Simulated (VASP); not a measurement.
# BeSnSb2 (Pmn2_1) in VASP: single point with HSE06

Aim: the single point of BeSnSb2 with HSE06.

Program: VASP 6.6.1. These are calculated values, not measurements. Logs are shortened: lines on timing, memory, paths and dates and some standing lists are left out, and cuts for length are marked.

## (1) The cell of the first run

Symmetry: Pmn2_1, No. 31, orthorhombic system. The conventional cell has a = 4.300 Å, b = 7.538 Å, c = 7.068 Å, α = 90.00°, β = 90.00°, γ = 90.00°. Be (site symmetry m) has 4 Sb at 2.48 to 2.50 Å within 3.3 Å. Within 3.3 Å of Sb (site symmetry m) lie 3 Be at 2.48 to 2.50 Å and 1 Sn at 2.84 Å. Sb (site symmetry m) has 1 Be at 2.49 Å and 3 Sn at 2.86 to 2.89 Å within 3.3 Å. Sn (site symmetry m) has 4 Sb at 2.84 to 2.89 Å within 3.7 Å.

## (2) Single point, HSE06

POSCAR

```
BeSnSb2
1.0
    4.2995811680      0.0000000000      0.0000000000
    0.0000000000      7.5377294238      0.0000000000
    0.0000000000      0.0000000000      7.0678565257
Be Sb Sn
2 4 2
Direct
    0.0000000000      0.0591505736     -0.0062220143
    0.5000000000      0.9408494264      0.4937779857
    0.0000000000      0.0355856363      0.6441934954
    0.5000000000      0.9644143637      0.1441934954
    0.5000000000      0.6266837364      0.6019982134
    0.0000000000      0.3733162636      0.1019982134
    0.5000000000      0.6086042406      0.0100303055
    0.0000000000      0.3913957594      0.5100303055
```

INCAR.step1

```
PREC = Accurate
ENCUT = 520
EDIFF = 1E-5
ISMEAR = -1
SIGMA = 0.03
LREAL = False
LASPH = True
NELM = 120
ALGO = Normal
ISIF = 2
LWAVE = True
NBANDS = 36
GGA = PE
GGA_COMPAT = False
LUSENCCL = False
```

INCAR.step2

```
PREC = Accurate
ENCUT = 520
EDIFF = 1E-6
ISMEAR = -1
SIGMA = 0.03
LREAL = False
LASPH = True
NELM = 120
ALGO = Normal
ISIF = 2
LWAVE = False
LCHARG = True
GGA = PE
LHFCALC = True
HFSCREEN = 0.2079
PRECFOCK = Normal
LELF = True
LVHAR = True
NBANDS = 36
ISTART = 1
GGA_COMPAT = False
LUSENCCL = False
```

KPOINTS

```
Automatic mesh
0
Gamma
  4 2 2
```

Potentials or basis: VASP PAW PBE potentials, release 64 (Be, Sb, Sn_d).

The run is started by

```sh
$ cat potpaw_PBE.64/Be/POTCAR potpaw_PBE.64/Sb/POTCAR potpaw_PBE.64/Sn_d/POTCAR > POTCAR
$ cp INCAR.step1 INCAR
$ mpirun -np 1 vasp_std > vasp.out
$ cp INCAR.step2 INCAR
$ mpirun -np 1 vasp_std > vasp.out
```

OUTCAR:

```text
PREC = Accurate
   ENCUT = 520
   EDIFF = 1E-6
   ISMEAR = -1
   LREAL = False
   LASPH = True
   NELM = 120
   ISIF = 2
   GGA = PE
   LHFCALC = True
   HFSCREEN = 0.2079
   PRECFOCK = Normal
   ISTART = 1

 ion  position               nearest neighbor table
   1  0.000  0.059  0.994-   3 2.48   6 2.49   4 2.50   4 2.50
   2  0.500  0.941  0.494-   4 2.48   5 2.49   3 2.50   3 2.50
   3  0.000  0.036  0.644-   1 2.48   2 2.50   2 2.50   8 2.84   5 3.77   5 3.77
   4  0.500  0.964  0.144-   2 2.48   1 2.50   1 2.50   7 2.84   6 3.77   6 3.77
   5  0.500  0.627  0.602-   2 2.49   8 2.86   8 2.86   7 2.89   3 3.77   3 3.77
   6  0.000  0.373  0.102-   1 2.49   7 2.86   7 2.86   8 2.89   4 3.77   4 3.77
   7  0.500  0.609  0.010-   4 2.84   6 2.86   6 2.86   5 2.89
   8  0.000  0.391  0.510-   3 2.84   5 2.86   5 2.86   6 2.89

  LATTYP: Found a simple orthorhombic cell.
 ALAT       =     4.2995811680
 B/A-ratio  =     1.6438476795
 C/A-ratio  =     1.7531310910

  Lattice vectors:

 A1 = (  -4.2995811680,   0.0000000000,   0.0000000000)
 A2 = (   0.0000000000,   0.0000000000,   7.0678565257)
 A3 = (   0.0000000000,   7.5377294238,   0.0000000000)

Analysis of symmetry for initial positions (statically):
=====================================================================
 Subroutine PRICEL returns:
 Original cell was already a primitive cell.

 Routine SETGRP: Setting up the symmetry group for a
 simple orthorhombic supercell.

 Subroutine GETGRP returns: Found  4 space group operations
 (whereof  2 operations were pure point group operations)
 out of a pool of  8 trial point group operations.

The static configuration has the point symmetry C_1h.
 The point group associated with its full space group is C_2v.

Analysis of symmetry for dynamics (positions and initial velocities):
=====================================================================
 Subroutine PRICEL returns:
 Original cell was already a primitive cell.

 Routine SETGRP: Setting up the symmetry group for a
 simple orthorhombic supercell.

 Subroutine GETGRP returns: Found  4 space group operations
 (whereof  2 operations were pure point group operations)
 out of a pool of  8 trial point group operations.

The dynamic configuration has the point symmetry C_1h.
 The point group associated with its full space group is C_2v.

 Subroutine INISYM returns: Found  4 space group operations
 (whereof  2 operations are pure point group operations),
 and found     1 'primitive' translations

----------------------------------------------------------------------------------------

[... 108 lines left out ...]
   IALGO  =     38    algorithm
   IMIX   =      1    mixing-type and parameters
     AMIX     =   0.40;   BMIX     =  1.00
     AMIX_MAG =   1.60;   BMIX_MAG =  1.00
  volume/ion in A,a.u.               =      28.63       193.22
  Fermi-wavevector in a.u.,A,eV,Ry     =   0.998676  1.887223 13.569813  0.997353
  Thomas-Fermi vector in A             =   2.130915
   LORBIT       =      0    0 simple, 1 ext, 2 COOP (PROOUT), +10 PAW based schemes
   GGA     = PE    functional components
   LHFCALC =     T    Hartree Fock is set to
   PRECFOCK=normal    Normal, Fast or Accurate (Low or Medium for compatibility)
   ENCUT4O =  -1.0   cutoff for four orbital integrals eV
   NKREDX  =     1    reduce k-point grid by
   NKREDY  =     1    reduce k-point grid by
   NKREDZ  =     1    reduce k-point grid by
   AEXX    =    0.2500 exact exchange contribution
   HFSCREEN=    0.2079 screening length (either q_TF or 0.3 A-1)
   HFSCREENC=   0.2079 screening length for correlation (either q_TF or 0.3 A-1)
   ENCUTFOCK=  -1.0 apply spherical cutoff to Coloumb kernel
   IVDW    =     0    specifies the selected vdW correction
   LEPSILON=     F    determine dielectric tensor
   LRPA    =     F    only Hartree local field effects (RPA)
 non-spin polarized calculation
  energy-cutoff  :      520.00
  volume of cell :      229.06
 maximum number of plane-waves:      6196
 NGX is ok and might be reduce to    32
  NGX = 24; NGY = 48; NGZ = 40

 number of electron      52.0000014 magnetization

 Free energy of the ion-electron system (eV)
  ---------------------------------------------------
  ext. energy  EPLUGINS =         0.00000000
  ---------------------------------------------------
  free energy    TOTEN  =       -36.73025423 eV

  energy without entropy =      -36.72657561  energy(sigma->0) =      -36.72841492

 E-fermi :   5.2288     XC(G=0):  -7.4390

 val. band max:        5.1583039363   @ k =   0.0000   0.0000   0.0000
 cond. band min:       5.3137085595   @ k =   0.5000   0.5000   0.5000
 fundamental gap:      0.1554046232
 Fermi energy:         5.2288345601

 k-point     1 :       0.0000    0.0000    0.0000
  band No.  band energies     occupation
      1     -18.8958      2.00000
      2     -18.8887      2.00000
      3     -18.8799      2.00000
      4     -18.8732      2.00000
      5     -18.8359      2.00000
      6     -18.8352      2.00000
[... 457 lines left out ...]
     35      11.2075      0.00000
     36      11.2075      0.00000

------------------------ aborting loop because EDIFF is reached ----------------------------------------

  FORCE on cell =-STRESS in cart. coord.  units (eV):
  Direction    XX          YY          ZZ          XY          YZ          ZX
  --------------------------------------------------------------------------------------
  -------------------------------------------------------------------------------------
  Total       -1.5876734     -4.1809563     -3.0474059      0.0000000      0.0000000      0.0000000
  in kB      -11.1049687    -29.2436640    -21.3150554      0.0000000      0.0000000      0.0000000
  external PRESSURE =     -20.5545627 kB  Pullay stress =       0.0000000 kB

 VOLUME and BASIS-vectors are now :
 -----------------------------------------------------------------------------
  energy-cutoff  :      520.00
  volume of cell :      229.06
      direct lattice vectors                 reciprocal lattice vectors
     4.299581168  0.000000000  0.000000000     0.232580794  0.000000000  0.000000000
     0.000000000  7.537729424  0.000000000     0.000000000  0.132665945  0.000000000
     0.000000000  0.000000000  7.067856526     0.000000000  0.000000000  0.141485611

 POSITION                                       TOTAL-FORCE (eV/Angst)
 -----------------------------------------------------------------------------------
      0.00000      0.44586      7.02388         0.000000      0.108534     -0.111521
      2.14979      7.09187      3.48995         0.000000     -0.108534     -0.111521
      0.00000      0.26823      4.55307         0.000000      0.375007      0.025767
      2.14979      7.26949      1.01914         0.000000     -0.375007      0.025767
      2.14979      4.72377      4.25484         0.000000     -0.345036      0.040301
      0.00000      2.81396      0.72091         0.000000      0.345036      0.040301
      2.14979      4.58749      0.07089         0.000000     -0.067211      0.045453
      0.00000      2.95024      3.60482         0.000000      0.067211      0.045453
 -----------------------------------------------------------------------------------
    total drift:                               -0.000000      0.000000     -0.001826

  FREE ENERGIE OF THE ION-ELECTRON SYSTEM (eV)
  ---------------------------------------------------
  free  energy   TOTEN  =       -36.7302542350 eV

  energy  without entropy=      -36.7265756061  energy(sigma->0) =      -36.72841492
```

Wall time 24 min (1 × NVIDIA H100 80GB with 1 thread of Intel Xeon Platinum 8481C at 2.70GHz (Sapphire Rapids), shared host); peak memory 1.3 GiB.

Results:

```yaml
Free_energy: -36.7303 eV
Pressure: -2.1 GPa
Largest_force: 0.376 eV/Å
Band_gap_on_the_k_mesh: 0.16 eV (least direct gap 0.28 eV)
```

Forces in eV/Å, atoms in the order of the input:
```
Be   0.000  0.109 -0.112
Be   0.000 -0.109 -0.112
Sb   0.000  0.375  0.026
Sb   0.000 -0.375  0.026
Sb   0.000 -0.345  0.040
Sb   0.000  0.345  0.040
Sn   0.000 -0.067  0.045
Sn   0.000  0.067  0.045
```

Levels at points of the mesh, in eV from the valence-band top:
| k point | band 24 | band 25 | band 26 | band 27 | band 28 | band 29 |
| --- | --- | --- | --- | --- | --- | --- |
| (0.00, 0.00, 0.00) | -0.23 | -0.03 | 0.00 | 0.28 | 0.89 | 2.43 |
| (0.50, 0.00, 0.00) | -2.61 | -2.23 | -2.23 | 2.26 | 2.26 | 2.94 |
| (0.00, 0.50, 0.00) | -0.88 | -0.52 | -0.44 | 1.45 | 2.07 | 2.64 |
| (0.50, 0.50, 0.00) | -2.39 | -1.26 | -1.26 | 0.22 | 0.22 | 2.15 |
| (0.00, 0.00, 0.50) | -0.83 | -0.60 | -0.60 | 0.37 | 0.37 | 1.84 |
| (0.50, 0.00, 0.50) | -2.03 | -1.77 | -1.77 | 1.48 | 1.48 | 3.50 |
| (0.00, 0.50, 0.50) | -1.87 | -1.36 | -1.36 | 1.83 | 1.83 | 2.18 |
| (0.50, 0.50, 0.50) | -2.05 | -1.69 | -1.69 | 0.16 | 0.16 | 1.69 |

Caveat: the k points lie up to 0.44 Å⁻¹ apart; the PAW data sets were made with another functional, which shifts forces and pressure a little; spin-orbit coupling is left out, which moves the levels of the heavy elements. A k mesh can miss the band edges.
